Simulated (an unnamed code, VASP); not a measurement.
LuBi in VASP and in the unnamed code

```xyz
2
Lattice="3.8194 0.0000 0.0000 0.0000 3.8194 0.0000 0.0000 0.0000 3.8194" Properties=species:S:1:pos:R:3 pbc="T T T"
Lu    0.0000    0.0000    0.0000
Bi    1.9097    1.9097    1.9097
```

Alike in both runs: task single point; functional PBEsol; dispersion D4; k mesh 4 × 4 × 4; occupations fermi-dirac, width 0.02 eV; no spin polarisation.

|  | VASP | unnamed code |
| --- | --- | --- |
| version | VASP 6.6.1 | unnamed code |
| potentials or method | VASP PAW PBE potentials, release 64 (Lu, Bi_d) | plane waves |
| plane-wave cutoff (eV) | 600 | 420 |
| valence electrons in the cell | 40 | 40 |

```tsv
	VASP	unnamed code	unnamed code less VASP
pressure (GPa)	-4.1	-3.5	+0.56
```

VASP's potentials were made for PBE, not for PBEsol.

The k mesh is coarse, so the values compare programs but aren't converged. Spin-orbit coupling is off throughout.

Cost of the runs:

|  | VASP | unnamed code |
| --- | --- | --- |
| wall time | not given | 2 s |
| run on | 1 core | 4 threads |
| processor | Intel Xeon 8259CL | not recorded |
| launch command | `mpirun -np 1 vasp_std > vasp.out` | `dft run input.yaml --threads 4 --pin off --max-ram 3686MiB --backend cpu --events-out ev --progress --plain --runs-dir out` |

Each time is that of a single run on a host shared with other jobs, which can slow it. A run may also have computed things that aren't shown. The unnamed code was a development build.
